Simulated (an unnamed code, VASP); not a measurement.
# AlP in two plane-wave programs, part 2 of 2

Aim: how closely do two programs agree when they are given the same cell, functional and k mesh? The cell is taken from a series of runs on this material, whose earlier steps may have relaxed, scaled, displaced or heated it; both programs get it as it stands.

VASP 6.6.1 and the unnamed code.

So far. Step 2 (VASP: single point, HSE06): The run ends at a pressure of -2.43 GPa, with forces up to 0.018 eV/Å.

### 3. The unnamed code: single point, HSE06

Level of this step: the unnamed code beside VASP: Kohn-Sham DFT, plane waves, HSE06 (unnamed code).

The unnamed code runs on its PAW soft_1 files.

The same cell, functional, mesh and smearing now go to the unnamed code.

Input file input.yaml:

```yaml
crystal:
  lattice:
    - [3.9453753, 0.0, 0.0]
    - [-1.97268765, 3.4167952373, 0.0]
    - [0.0, 0.0, 9.3694626776]
  atoms:
    - { symbol: P, position: [0.0, 0.0, 0.7484551508] }
    - { symbol: P, position: [0.3333333333, 0.6666666667, 0.0817884841] }
    - { symbol: P, position: [0.6666666667, 0.3333333333, 0.4151218175] }
    - { symbol: Al, position: [0.0, 0.0, 0.0015448492] }
    - { symbol: Al, position: [0.3333333333, 0.6666666667, 0.3348781825] }
    - { symbol: Al, position: [0.6666666667, 0.3333333333, 0.6682115159] }
kpoints:
  mp_grid: { grid: [6, 6, 2] }
scf:
  occupations: { method: fermi_dirac, width: 0.02 }
hamiltonian:
  xc: hse06
  pseudopotentials: { kind: paw, paw: { folder: soft_1 } }
basis:
  ecutwfc: 600
output:
  forces: true
  stress: true
```

On the command line:

```bash
$ dft run input.yaml --threads 8 --pin off --max-ram 18432MiB --backend cpu --events-out ev --progress --plain --runs-dir out
```

Numbers of over 12 decimals in the logs are rounded to 6 here.

Log:

```text
Warning: output.stress: scf.convergence.dr2_threshold = 1e-7 eV (the SCF's general default) is looser than the 6e-10 eV advised for a printed stress (1e-10 eV for each atom of the cell: 6). What an SCF threshold leaves in a stress goes as its square root, and in the free energy as the threshold itself, and one threshold admits the most on a small cell: [figures from the program's tests cut] Set scf.convergence.dr2_threshold to 6e-10 eV or tighter. The threshold is an SCF's pass mark: one that does not reach it within its budget of iterations ends unconverged, or closes short of it on a stop that the run arms, and scf.convergence.dr2_threshold's page says what that costs each kind of run
Warning: output.stress: scf.exx.energy_threshold = 1e-6 eV is looser than the 6e-8 eV advised for a stress under a hybrid functional (1e-8 eV for each atom of the cell: 6). Every SCF of the exchange loop can meet its threshold on dr2 while the loop round them stops early: no threshold on dr2 bounds what that leaves in the stress. Set scf.exx.energy_threshold to 6e-8 eV or tighter. The threshold is the loop's pass mark: a loop that does not reach it within its budget of cycles ends unconverged, and scf.exx.energy_threshold's page has the law
Engine: dft, aarch64-unknown-linux-gnu
Pseudopotentials: kind: paw
Pseudopotential: P, paw, valence charge 5, recommended cutoff 420 eV (normal), soft_1/P.paw
Pseudopotential: Al, paw, valence charge 3, recommended cutoff 420 eV (normal), soft_1/Al.paw
Functional definition: HSE06
  parameter a = 0.25
  parameter omega = 0.11/bohr
  exchange = pbe_x - a*pbe_x_sr(omega) + a*exact_x_sr(omega)
  correlation = pbe_c
Crystal: 6 atoms, lattice volume = 126.305 Å³
Basis set: ecut = 600 eV, 4183 PW (Γ), exchange–correlation on 64×64×150 points (8 copies of the dense FFT grid, shifted against one another)
Bands: 18, of which v1, the nominal top of the filled ones, is band 12 counted from 1 (11 counted from 0)
Symmetry: 18 space group operations
Space group: R3m (ITA 160), of the structure as read, at distance tolerance 5.0e-5 Å
k-points: 14 of 72 (time reversal used)
Non-local potential: P, projectors of the file, l = 0: 2, l = 1: 2, l = 2: 1
Non-local potential: Al, projectors of the file, l = 0: 2, l = 1: 2, l = 2: 1
PAW form: soft (Blöchl's): semilocal exchange-correlation on the pseudo side does not see the compensation charge
PAW frozen core: P, regenerated for the run's functional, and the local potential with it (the file was generated under x = pbe(κ = 0.804, μ = 0.219515), c = pbe(β = 0.066725))
PAW frozen core: Al, regenerated for the run's functional, and the local potential with it (the file was generated under x = pbe(κ = 0.804, μ = 0.219515), c = pbe(β = 0.066725))
PAW one-centre angular grid: P, 110 points (default); XC on 64 Gauss nodes
PAW one-centre angular grid: Al, 110 points (default); XC on 64 Gauss nodes
Initial density: superposition of atomic densities (chi_scale 0.1, normalization cell, long waves kept (reshape's long-wave potential 0.00 eV rms))
Initial wavefunctions: pseudopotential atomic-orbital guess
Functional: x = pbe(κ = 0.804, μ = 0.219515), c = pbe(β = 0.066725), warm-up for x = pbe(κ = 0.804, μ = 0.219515) + 0.25 (exact − pbe) at short range (hse, ω = 0.207870 Å⁻¹), c = pbe(β = 0.066725); HSE06 as pw.x's `hse` composes it (authors' and Libxc's form: `xc: wpbeh`)
SCF iter   1: F=—  HF=-3884.031877 eV  |F-HF|=—  |Δ(HF+E_count)|=         —  Δρ=4.30e-2  dr2=3.10e0  ethr=1.00e-1  ⟨swp⟩=5.0  Hψ=960  notcnv=0
preconditioner: auto → none  [insulator: Δε(μ)=2.056 eV  Ē_g=8.658 eV  σ=0.020 eV  W_gap=1.00  n_scr=24 (ndim 8)  ℏωp=16.2 eV  f_vac=0.000  D(μ)=0.00/eV (n_scr^D=0)]
iter 2 solved again at ethr=1.22e-3 eV; its pass at ethr=1.29e-2 eV (dr2=2.93e-1 eV) is discarded
SCF iter   2: F=—  HF=-3883.320414 eV  |F-HF|=—  |Δ(HF+E_count)|=   7.11e-1  Δρ=1.84e-2  dr2=3.00e-1  ethr=1.22e-3  ⟨swp⟩=4.3  Hψ=1235  notcnv=0  defer=10
SCF iter   3: F=—  HF=-3883.281573 eV  |F-HF|=—  |Δ(HF+E_count)|=   3.88e-2  Δρ=6.23e-3  dr2=3.62e-2  ethr=1.22e-3  ⟨swp⟩=2.2  Hψ=508  notcnv=0  defer=3
SCF iter   4: F=—  HF=-3883.279919 eV  |F-HF|=—  |Δ(HF+E_count)|=   1.65e-3  Δρ=5.38e-4  dr2=5.34e-4  ethr=1.51e-4  ⟨swp⟩=4.1  Hψ=578  notcnv=0  defer=10
SCF iter   5: F=-3883.280067 eV  HF=-3883.280074 eV  |F-HF|=6.37e-6  |Δ(HF+E_count)|=   1.55e-4  Δρ=1.21e-4  dr2=1.64e-5  ethr=2.22e-6  ⟨swp⟩=5.3  Hψ=862  notcnv=0  defer=7
SCF 1 stopped early in 5 iterations: F = -3883.280067 eV  dr2 = 1.64e-5
  greatest PAW one-centre occupation: 0.772 electrons in one spin orbital (limit 2), on the P atom at site 2 (counted from 0), in its partial waves of l = 0
Initial density: handed on by an earlier stage of this run
Initial wavefunctions: those handed on with the density
Functional: x = pbe(κ = 0.804, μ = 0.219515) + 0.25 (exact − pbe) at short range (hse, ω = 0.207870 Å⁻¹), c = pbe(β = 0.066725); HSE06 as pw.x's `hse` composes it (authors' and Libxc's form: `xc: wpbeh`)
Exchange kernel: α = 0.2500, screened, ω = 0.2079 Å⁻¹, Wigner–Seitz truncation, v(0) = 1045.7014 eV·Å³, q-mesh 6×6×2, nearest image of the exchange supercell L = 18.74 Å, pair-density grid 24×24×45, without the augmentation charges, whose exchange is taken in its separable form by FFT convolution over the k-point mesh (sized by the pseudopotential files, 30×30×75 at the most), smooth part of the exact exchange by density-matrix convolution
Frozen-core exchange: fock
SCF iter   1: F=—  HF=-3886.291545 eV  |F-HF|=—  |Δ(HF+E_count)|=         —  Δρ=2.52e-3  dr2=7.23e-3  ethr=6.84e-7  ⟨swp⟩=10.2  Hψ=1603  notcnv=0
preconditioner: auto → none  [insulator: Δε(μ)=2.105 eV  Ē_g=9.671 eV  σ=0.020 eV  W_gap=1.00  n_scr=24 (ndim 8)  ℏωp=16.2 eV  f_vac=0.000  D(μ)=0.00/eV (n_scr^D=0)]
SCF iter   2: F=—  HF=-3886.288198 eV  |F-HF|=—  |Δ(HF+E_count)|=   3.35e-3  Δρ=8.71e-4  dr2=1.98e-3  ethr=6.84e-7  ⟨swp⟩=4.9  Hψ=939  notcnv=0
SCF iter   3: F=—  HF=-3886.287719 eV  |F-HF|=—  |Δ(HF+E_count)|=   4.79e-4  Δρ=2.52e-4  dr2=7.94e-4  ethr=6.84e-7  ⟨swp⟩=4.0  Hψ=758  notcnv=0
SCF iter   4: F=—  HF=-3886.295223 eV  |F-HF|=—  |Δ(HF+E_count)|=   7.50e-3  Δρ=4.04e-4  dr2=2.12e-4  ethr=3.22e-7  ⟨swp⟩=5.2  Hψ=1034  notcnv=0
SCF iter   5: F=—  HF=-3886.295149 eV  |F-HF|=—  |Δ(HF+E_count)|=   7.38e-5  Δρ=9.00e-5  dr2=3.56e-5  ethr=3.22e-7  ⟨swp⟩=3.0  Hψ=490  notcnv=0
SCF iter   6: F=—  HF=-3886.295320 eV  |F-HF|=—  |Δ(HF+E_count)|=   1.71e-4  Δρ=7.65e-5  dr2=7.16e-6  ethr=5.68e-8  ⟨swp⟩=4.1  Hψ=731  notcnv=0
SCF iter   7: F=-3886.295318 eV  HF=-3886.295318 eV  |F-HF|=2.29e-7  |Δ(HF+E_count)|=   2.20e-6  Δρ=6.84e-6  dr2=8.09e-7  ethr=2.67e-8  ⟨swp⟩=2.4  Hψ=438  notcnv=0
SCF 2 stopped early in 7 iterations: F = -3886.295318 eV  dr2 = 8.09e-7
  Residual-converged pass: ⟨swp⟩=4.4  Hψ=738  notcnv=0  max |occ|·‖R‖ = 6.6e-6 eV (tolerance 6.7e-6 eV)  dr2=7.94e-7  dr2_onsite=4.24e-10  max |Δocc| = 0.0e0
  greatest PAW one-centre occupation: 0.766 electrons in one spin orbital (limit 2), on the P atom at site 2 (counted from 0), in its partial waves of l = 0
hybrid outer 1: dexx = +8.798e-3 eV, tail = 3.07e-6 eV
Exchange kernel: α = 0.2500, screened, ω = 0.2079 Å⁻¹, Wigner–Seitz truncation, v(0) = 1045.7014 eV·Å³, q-mesh 6×6×2, nearest image of the exchange supercell L = 18.74 Å, pair-density grid 24×24×45, without the augmentation charges, whose exchange is taken in its separable form by FFT convolution over the k-point mesh (sized by the pseudopotential files, 30×30×75 at the most), smooth part of the exact exchange by density-matrix convolution
Frozen-core exchange: fock
SCF iter   1: F=—  HF=-3886.295265 eV  |F-HF|=—  |Δ(HF+E_count)|=         —  Δρ=1.04e-5  dr2=1.58e-7  ethr=6.39e-8  ⟨swp⟩=7.2  Hψ=817  notcnv=0
preconditioner: auto → none  [insulator: Δε(μ)=2.139 eV  Ē_g=9.682 eV  σ=0.020 eV  W_gap=1.00  n_scr=24 (ndim 8)  ℏωp=16.2 eV  f_vac=0.000  D(μ)=0.00/eV (n_scr^D=0)]
SCF iter   2: F=—  HF=-3886.295265 eV  |F-HF|=—  |Δ(HF+E_count)|=   3.82e-8  Δρ=3.05e-6  dr2=1.45e-8  ethr=5.39e-10  ⟨swp⟩=3.0  Hψ=485  notcnv=0
SCF iter   3: F=-3886.295265 eV  HF=-3886.295265 eV  |F-HF|=1.45e-9  |Δ(HF+E_count)|=   7.53e-8  Δρ=1.41e-6  dr2=3.16e-9  ethr=2.49e-11  ⟨swp⟩=5.0  Hψ=909  notcnv=0  defer=2
SCF 3 converged in 3 iterations: F = -3886.295265 eV  dr2 = 3.16e-9
  Residual-converged pass: ⟨swp⟩=3.5  Hψ=566  notcnv=0  max |occ|·‖R‖ = 7.5e-7 eV (tolerance 7.7e-7 eV)  dr2=3.16e-9  dr2_onsite=3.54e-11  max |Δocc| = 0.0e0
hybrid outer 2: dexx = +9.656e-8 eV, tail = 6.58e-9 eV, Δε = 2.45e-4 eV (about 1.37e-5 eV left of the loop's levels), ΔF = 2.32e-5 eV/Å (tail 1.53e-4)
hybrid SCF converged: 2 outer / 10 inner (+5 warm-up), last move |dexx| = 9.66e-8 eV, tail = 6.58e-9 eV
Stability not checked: this state was not tested for a lower state beside it, because the functional holds exact exchange (a hybrid, or Hartree-Fock), whose exchange loop this test does not read (fock_operator; see scf.lower_state_search)
Free energy (F): -3886.295265 eV
Frozen-core exchange: fock
Harris-Foulkes:  -3886.295265 eV  (|F-HF|=1.45e-9)
Internal energy: -3886.295265 eV  (E = F + TS)
E sigma→0 (E₀):  -3886.295265 eV
Fermi energy:    5.464139 eV
--- Per-component energies (eV) ---
  E_band       = -13.418116
  E_kinetic    = 274.330849
  E_local      = -241.161504  (includes V_loc(G=0)·N_el)
  E_nonlocal   = 124.099064
  E_hartree    = 77.399351
  E_xc         = -270.038067
  E_vxc        = -220.888512  (∫ρ·V_xc dr)
  E_exx        = -35.304257  (= α·E_x^exact, valence–valence)
  E_paw        = -3111.410570  (= ΣΔE_a)
  E_vpaw       = -33.988160  (= ΣTr[D̂ρ^β])
  E_aug_tail   = 0.000003  (compensation charges beyond the density's cutoff)
  E_ewald      = -703.848632
  E_core_change = -0.361501  (= ΣΔE_core)
  E_smearing   = -0.000000  (= −TS)
  E_closure    = 0.000000  (closes the sum)
  Σ components = -3886.295265   (vs F -3886.295265, Δ=0.00e0)
--- Forces (eV/Å), atoms counted from 1 ---
  atom   1  P     -0.00000000    -0.00000000     0.01519423
  atom   2  P     -0.00000000    -0.00000000     0.01519423
  atom   3  P     -0.00000000    -0.00000000     0.01519423
  atom   4  Al     0.00000000     0.00000000    -0.01519075
  atom   5  Al    -0.00000000     0.00000000    -0.01519075
  atom   6  Al     0.00000000     0.00000000    -0.01519075
  max |Σ_I F_I| component: 1.04e-5 eV/Å
--- Stress (GPa, compression-positive) ---
       -3.494088       0.000000      -0.000000
        0.000000      -3.494088      -0.000000
       -0.000000      -0.000000       0.272821
  P = ⅓ Tr σ = -2.2385 GPa (-22.385 kbar)
--- Band table (eV; the first three rows and the last of 14) ---
  k-point 0: bands = [... 8 lower, 3.4535, 4.1637, 4.1637, 4.4055, 7.7703, 7.7703, 8.1170]
  k-point 1: bands = [... 8 lower, 3.8848, 3.8848, 3.8848, 3.8848, 7.4974, 8.3984, 8.3984]
  k-point 2: bands = [... 8 lower, 2.8039, 3.4626, 3.7858, 4.1107, 8.1916, 8.8213, 8.8448]
  k-point 13: bands = [... 8 lower, 1.0009, 2.2260, 2.2260, 2.2260, 9.2534, 9.2534, 9.2534]
  guard bands above this table: 3 of the run's 18 bands. The solve was not asked for them (output.publish_guard_bands: true or output.eigenvalues: true publishes all)
```

Together with a second run for the bands (not shown), it took 16 min on 8 threads of Arm Neoverse N1, shared host.

Reading the cycles: dr2 is the Hartree energy of the density residual (eV), the measure of convergence; HF is the Harris–Foulkes estimate of the energy, which meets the free energy F at convergence.

The run ends at a pressure of -2.24 GPa, with forces up to 0.015 eV/Å.

### 4. Side by side

Known differences besides the potentials themselves: exact exchange at q = 0 is treated differently, which shows on coarse meshes; VASP keeps PBE cores, the unnamed code makes them for the functional; the cutoff is 600 eV in the unnamed code and 400 eV in VASP; VASP takes a coarser grid for exact exchange (PRECFOCK = Fast). Total energies have different zeros and are not compared.

Compared:

```tsv
quantity	unnamed code	VASP	difference
pressure (GPa)	-2.24	-2.43	+0.19
gap on the k mesh (eV)	2.139	2.140	0.000
```

The largest component of a force difference here is 3 meV/Å. A gap on the mesh is an upper bound, since the band edges may lie between its points.

### 5. Results

```
difference in gap on the k mesh (single point, HSE06) : -4.4e-4 eV
```

What this shows: The difference in gap on the k mesh is -4.4e-4 eV (single point, HSE06), within the 0.08 eV picked in this series as the mark of a large difference. Such differences can come from data sets, numerical settings and the points named under the comparisons, not from the functional's error against experiment.

[Lines on the potential files, build, host, timing and source positions are cut from VASP's logs without a mark.]

[Logs are printed without paths, hosts, clocks, repeated set-up lines and the standing remarks that a program may print on its own settings, such as how far it seeks lower states.]

[Hosts, paths, dates, database ids (printed as entryN), source tags and the programs' standing remarks are cut or masked in the printed files.]

[VASP runs that did not converge can be left out without a line of their own.]
